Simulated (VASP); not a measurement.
Input of a VASP 6.6.1 run:

Contents of INCAR:

```
PREC = Accurate
ENCUT = 520
EDIFF = 1E-6
ISMEAR = 0
SIGMA = 0.03
LREAL = Auto
LASPH = T
NELM = 100
ALGO = Fast
ISIF = 2
LWAVE = F
LCHARG = F
GGA = PS
NBANDS = 66
```

The input KPOINTS:

```
regular mesh
0
Gamma
  8 6 2
```

Contents of POSCAR:

```
GaBAsN
1.0
    3.3712906222      0.0000000000      0.0000000000
    0.0000000000      4.7677249860      0.0000000000
    0.0000000000      0.0000000000     12.9842476174
B As Ga N
4 4 4 4
Direct
    0.0000000000     -0.0536955774     -0.0147229589
    0.5000000000      0.4505135841      0.1352206156
    1.0000000000     -0.0494864159      0.2542426136
    0.5000000000      0.4463044226      0.4041861882
    0.5000000000      0.2014426541      0.0058147371
    0.0000000000      0.7009514531      0.1239895191
    0.5000000000      0.2009514531      0.2654737101
    0.0000000000      0.7014426541      0.3836484921
    1.0000000000      0.0520900016      0.5184820754
    0.5000000000      0.5569988395      0.6314459664
    1.0000000000      0.0569988395      0.7580172628
    0.5000000000      0.5520900016      0.8709811538
    0.5000000000      0.2948738180      0.5100831575
    1.0000000000      0.7968252270      0.6391950949
    0.5000000000      0.2968252270      0.7502681343
    1.0000000000      0.7948738180      0.8793800717
```

Potentials or basis: VASP PAW PBE potentials, release 64 (B, As, Ga_d, N).

The run is started by

```console
$ cat potpaw_PBE.64/B/POTCAR potpaw_PBE.64/As/POTCAR potpaw_PBE.64/Ga_d/POTCAR potpaw_PBE.64/N/POTCAR > POTCAR
$ mpirun -np 1 vasp_std > vasp.out
```

Problem. Predict the pressure.

Solution. -5.6 GPa.

Problem. Predict the band gap on the k mesh.

Solution. 0.28 eV, indirect (least direct gap 0.29 eV).

Problem. Predict the largest force.

Solution. 0.052 eV/Å.

Forces in eV/Å, atoms in the order of the input:
```
B    0.000 -0.009 -0.003
B    0.000  0.005  0.004
B    0.000  0.005 -0.004
B    0.000 -0.009  0.003
As   0.000  0.008 -0.019
As   0.000  0.012 -0.018
As   0.000  0.012  0.018
As   0.000  0.008  0.019
Ga   0.000  0.000  0.016
Ga   0.000 -0.016 -0.008
Ga   0.000 -0.016  0.008
Ga   0.000  0.000 -0.016
N    0.000 -0.010  0.051
N    0.000  0.010 -0.002
N    0.000  0.010  0.002
N    0.000 -0.010 -0.051
```

Caveat: the PAW data sets were made with another functional, which shifts forces and pressure a little. A hybrid or GW would open this gap; PBEsol tends to underestimate it.

Run time: the PBEsol single point behind this (16 atoms in its input) took 9.8 min of wall time on one MPI rank of Intel Xeon 6975P-C (Granite Rapids). The host was shared with other jobs.
